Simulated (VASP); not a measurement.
Calculation: PBE GGA, VASP's PBE PAW potentials (set 64) (plane waves; VASP 6.6.1).

A VASP calculation is set up with these files.

**INCAR**
```
SYSTEM  =  Cd31ITe31
PREC  =  Normal; ENCUT  =  400; LREAL  =  Auto
LASPH  =  .TRUE.; ISYM  =  0; NELECT  =  566.0
EDIFF  =  1E-6; NELM  =  100; NELMIN  =  4
ALGO  =  Fast; LMAXMIX  =  4
ISMEAR  =  0; SIGMA  =  0.05
GGA  =  PE
ISPIN  =  2; MAGMOM  =  63*0.0317; NUPDOWN  =  2
LWAVE  =  .FALSE.; LCHARG  =  .FALSE.; LORBIT  =  11
LHYPERFINE  =  .TRUE.
```

KPOINTS:
```
kpoints
0
gamma
  1 1 1
```

### POSCAR
```
Cd31ITe31
1
   13.2498873629     0.0000000000     0.0000000000
    0.0000000000    13.2498873629     0.0000000000
    0.0000000000     0.0000000000    13.2498873629
Cd Te I
31 31 1
Direct
  0.5058657660   0.0055631553   0.0054133639
  0.7424749394   0.2420661253   0.0029162051
  0.7422757113   0.0028399409   0.2420684939
  0.0008614935   0.0011916821   0.0010486415
  0.2562891189   0.2552244680   0.0051091812
  0.4914645495   0.4931077210   0.0043396035
  0.7490509810   0.7497700670   0.0003178444
  0.2565134148   0.0048886215   0.2553272924
  0.7568166175   0.5065586449   0.2419845681
  0.4916178326   0.0041599489   0.4934469950
  0.7569756178   0.2421558105   0.5065090807
  0.7492052039   0.0005031826   0.7496881979
  0.9995343205   0.4983492995   0.0004598844
  0.2504943141   0.7500661429   0.0005647742
  0.0015438348   0.2498081347   0.2497856319
  0.2535569687   0.4927232105   0.2414759033
  0.4995187922   0.7516558469   0.2501484289
  0.9996214345   0.0002870287   0.4984816870
  0.2534776476   0.2415544108   0.4926371868
  0.4915819871   0.5067644124   0.5066067402
  0.7485824853   0.7521651314   0.4986017126
  0.2504725745   0.0006146195   0.7499995416
  0.4997023498   0.2503265806   0.7513963378
  0.7487375253   0.4986554769   0.7518330231
  0.0002977820   0.7506511983   0.2498370224
  0.0017517698   0.4988756922   0.4985016343
  0.2501766126   0.7498833663   0.4989019143
  0.0006840150   0.2500503047   0.7506284302
  0.2502048194   0.4989007211   0.7500140900
  0.5005451925   0.7504976145   0.7505378557
  0.0005364252   0.7502436482   0.7502481548
  0.6142394873   0.1347837313   0.1347153354
  0.8732282244   0.3713248196   0.1232053387
  0.8732799901   0.1231364930   0.3712784521
  0.1268705832   0.1249117757   0.1250629136
  0.3851364639   0.3637826620   0.1350994351
  0.6217039074   0.6238426424   0.1235842353
  0.8740780865   0.8751372868   0.1246994254
  0.3849788470   0.1348938770   0.3638905538
  0.8752677782   0.6255920722   0.3756963895
  0.6218144409   0.1237589908   0.6238046868
  0.8756773375   0.3758700583   0.6253571562
  0.8743342786   0.1250255178   0.8750863336
  0.1246743909   0.6238985192   0.1247565171
  0.3752223654   0.8760187508   0.1242176135
  0.1265663861   0.3743482197   0.3742734829
  0.3727402449   0.6235574229   0.3715637367
  0.6238947581   0.8767660628   0.3747888482
  0.1246944400   0.1248161881   0.6238810648
  0.3727490093   0.3717583479   0.6235129780
  0.6258529510   0.6252742519   0.6251905227
  0.8747888005   0.8749063511   0.6244992158
  0.3752623449   0.1243481863   0.8760142705
  0.6240912651   0.3749025470   0.8766948703
  0.8747505236   0.6244824027   0.8748540873
  0.1258864815   0.8756312227   0.3737044947
  0.1249491242   0.6245314087   0.6245541093
  0.3751472368   0.8748424802   0.6242926124
  0.1261206876   0.3736840991   0.8759823214
  0.3752225605   0.6243390841   0.8749020174
  0.6243646114   0.8759177456   0.8757921418
  0.1250005375   0.8750484488   0.8750077304
  0.6282197585   0.3776861251   0.3774566883
```

POTCAR, in this order: Cd Te I (PBE.64 set). Program: vasp_gam. Read from the step before: WAVECAR.

Output

OSZICAR:
```
       N       E                     dE             d eps       ncg     rms          rms(c)
DAV:   1    -0.145806801350E+03   -0.14581E+03   -0.66677E-06  1264   0.898E-03    0.534E-03
RMM:   2    -0.145806801151E+03    0.19923E-06   -0.22516E-06   969   0.297E-03    0.280E-03
RMM:   3    -0.145806801064E+03    0.86882E-07   -0.47395E-07   887   0.111E-03    0.192E-03
RMM:   4    -0.145806801050E+03    0.14043E-07   -0.13486E-07   497   0.514E-04
   1 F= -.14580680E+03 E0= -.14579149E+03  d E =-.306177E-01  mag=     2.0000
```

File OUTCAR:
```
------------------------ aborting loop because EDIFF is reached ----------------------------------------
  FORCE on cell =-STRESS in cart. coord.  units (eV):
  Direction    XX          YY          ZZ          XY          YZ          ZX
  --------------------------------------------------------------------------------------
  Total        5.7048601      5.7059270      5.7230396      0.7934176      0.6969064      0.7511365
  in kB        3.9293347      3.9300695      3.9418562      0.5464820      0.4800080      0.5173600
  external PRESSURE =       3.9337535 kB  Pullay stress =       0.0000000 kB
  volume of cell :     2326.14
      direct lattice vectors                 reciprocal lattice vectors
    13.249887363  0.000000000  0.000000000     0.075472340  0.000000000  0.000000000
     0.000000000 13.249887363  0.000000000     0.000000000  0.075472340  0.000000000
     0.000000000  0.000000000 13.249887363     0.000000000  0.000000000  0.075472340
 POSITION                                       TOTAL-FORCE (eV/Angst)
 -----------------------------------------------------------------------------------
      6.70266      0.07371      0.07173        -0.005888      0.001992      0.002776
      9.83771      3.20735      0.03864        -0.004632     -0.011398     -0.006355
      9.83507      0.03763      3.20738         0.005078      0.003441     -0.013328
      0.01141      0.01579      0.01389        -0.001290      0.002229      0.007416
      3.39580      3.38170      0.06770         0.003442      0.002989      0.006023
      6.51185      6.53362      0.05750        -0.003067      0.004976     -0.013950
      9.92484      9.93437      0.00421         0.004140     -0.004194     -0.006619
      3.39877      0.06477      3.38306        -0.017498     -0.002595      0.004369
     10.02773      6.71184      3.20627         0.003911      0.018036     -0.006135
      6.51388      0.05512      6.53812        -0.008611      0.001276     -0.006141
     10.02984      3.20854      6.71119         0.007781     -0.007294      0.012723
      9.92688      0.00667      9.93328         0.003115     -0.006434     -0.000132
     13.24372      6.60307      0.00609        -0.004339     -0.010978     -0.011154
      3.31902      9.93829      0.00748         0.005195      0.001451      0.006061
      0.02046      3.30993      3.30963         0.002480     -0.001252     -0.000292
      3.35960      6.52853      3.19953        -0.003950     -0.005800      0.002805
      6.61857      9.95936      3.31444         0.001523     -0.012070     -0.007005
     13.24487      0.00380      6.60483        -0.004783     -0.004313     -0.016848
      3.35855      3.20057      6.52739         0.000827     -0.001561     -0.003278
      6.51341      6.71457      6.71248        -0.014009     -0.001635      0.000417
      9.91863      9.96610      6.60642         0.011477      0.006995      0.007880
      3.31873      0.00814      9.93741         0.011879      0.007999      0.007475
      6.62100      3.31680      9.95592        -0.005541     -0.008065      0.001587
      9.92069      6.60713      9.96170         0.006411      0.003993      0.009564
      0.00395      9.94604      3.31031         0.018268      0.003064     -0.010123
      0.02321      6.61005      6.60509         0.013309      0.005465      0.008172
      3.31481      9.93587      6.61039        -0.007113      0.000380      0.003743
      0.00906      3.31314      9.94574         0.006533     -0.012830      0.000083
      3.31519      6.61038      9.93760        -0.003661      0.007736     -0.004275
      6.63217      9.94401      9.94454        -0.010277      0.003182      0.001499
      0.00711      9.94064      9.94070        -0.001994     -0.008020     -0.006271
      8.13860      1.78587      1.78496        -0.006726      0.006010      0.007559
     11.57018      4.92001      1.63246         0.007466      0.003733     -0.009161
     11.57086      1.63154      4.91940         0.005453     -0.013041      0.005039
      1.68102      1.65507      1.65707         0.004533     -0.002860     -0.002600
      5.10301      4.82008      1.79005        -0.005139     -0.011009      0.007177
      8.23751      8.26584      1.63748         0.005088      0.008269     -0.008600
     11.58144     11.59547      1.65225         0.011378      0.001284     -0.000913
      5.10093      1.78733      4.82151         0.011044      0.010139     -0.000291
     11.59720      8.28902      4.97793         0.015216      0.009022     -0.002588
      8.23897      1.63979      8.26534         0.009768     -0.012704      0.003578
     11.60263      4.98024      8.28591         0.010378      0.000051      0.011504
     11.58483      1.65657     11.59480         0.007510     -0.008208     -0.008272
      1.65192      8.26659      1.65301        -0.000103     -0.005078     -0.008534
      4.97165     11.60715      1.64587        -0.007824      0.001467     -0.002793
      1.67699      4.96007      4.95908        -0.010958     -0.001363     -0.003081
      4.93877      8.26207      4.92318        -0.000264      0.006144      0.002871
      8.26654     11.61705      4.96591        -0.010980     -0.004055      0.003809
      1.65219      1.65380      8.26635         0.002909     -0.010504     -0.008500
      4.93888      4.92576      8.26148        -0.002701     -0.006333      0.001519
      8.29248      8.28481      8.28370        -0.000730      0.008635      0.008403
     11.59085     11.59241      8.27454         0.001744      0.002064      0.009551
      4.97218      1.64760     11.60709        -0.010428      0.001884     -0.008262
      8.26914      4.96742     11.61611        -0.011655      0.000230     -0.004104
     11.59035      8.27432     11.59172         0.004601      0.007332      0.006622
      1.66798     11.60202      4.95154         0.001539      0.013084      0.008678
      1.65556      8.27497      8.27527         0.004710      0.003950      0.006580
      4.97066     11.59156      8.27181        -0.010954     -0.003554     -0.005805
      1.67108      4.95127     11.60667        -0.006733      0.016625      0.000672
      4.97166      8.27242     11.59235        -0.014047     -0.013116     -0.003014
      8.27276     11.60581     11.60415         0.003733      0.004242     -0.001341
      1.65624     11.59429     11.59375         0.000387      0.002990      0.002961
      8.32384      5.00430      5.00126        -0.016930      0.007906      0.020651
 -----------------------------------------------------------------------------------
    total drift:                               -0.052777      0.070246      0.108463
  FREE ENERGIE OF THE ION-ELECTRON SYSTEM (eV)
  ---------------------------------------------------
  free  energy   TOTEN  =      -145.8068010500 eV

  energy  without entropy=     -145.7761833694  energy(sigma->0) =     -145.79149221

 total charge

# of ion       s       p       d       tot
------------------------------------------
    1        0.465   0.281   9.528  10.274
    2        0.465   0.280   9.529  10.274
    3        0.465   0.280   9.529  10.274
    4        0.463   0.281   9.530  10.274
    5        0.464   0.280   9.529  10.273
    6        0.466   0.280   9.528  10.274
    7        0.463   0.282   9.529  10.274
    8        0.464   0.280   9.529  10.273
    9        0.465   0.269   9.534  10.268
   10        0.465   0.280   9.528  10.274
   11        0.465   0.268   9.534  10.267
   12        0.463   0.281   9.529  10.273
   13        0.463   0.281   9.530  10.274
   14        0.463   0.281   9.530  10.274
   15        0.464   0.283   9.529  10.276
   16        0.466   0.280   9.528  10.274
   17        0.464   0.283   9.529  10.276
   18        0.463   0.281   9.530  10.274
   19        0.466   0.280   9.528  10.274
   20        0.465   0.267   9.534  10.266
   21        0.464   0.283   9.530  10.276
...
```
(Selected blocks of OUTCAR.)

The cell is charged, with a uniform compensating background.  The supercell is sampled at Γ alone, which is coarse: total energies, pressure and levels can be off, energies of defects by several tenths of an eV.

The cell is a supercell with a defect, built from CdTe (zinc blende): I_Te-vac_Cd, charge -1. NUPDOWN = 2 holds it in a triplet. By electron count this charge state is a closed-shell singlet, so the triplet is an excited state, with an electron lifted into the conduction band and a hole left in the valence band, and the energy and forces are those of that state.
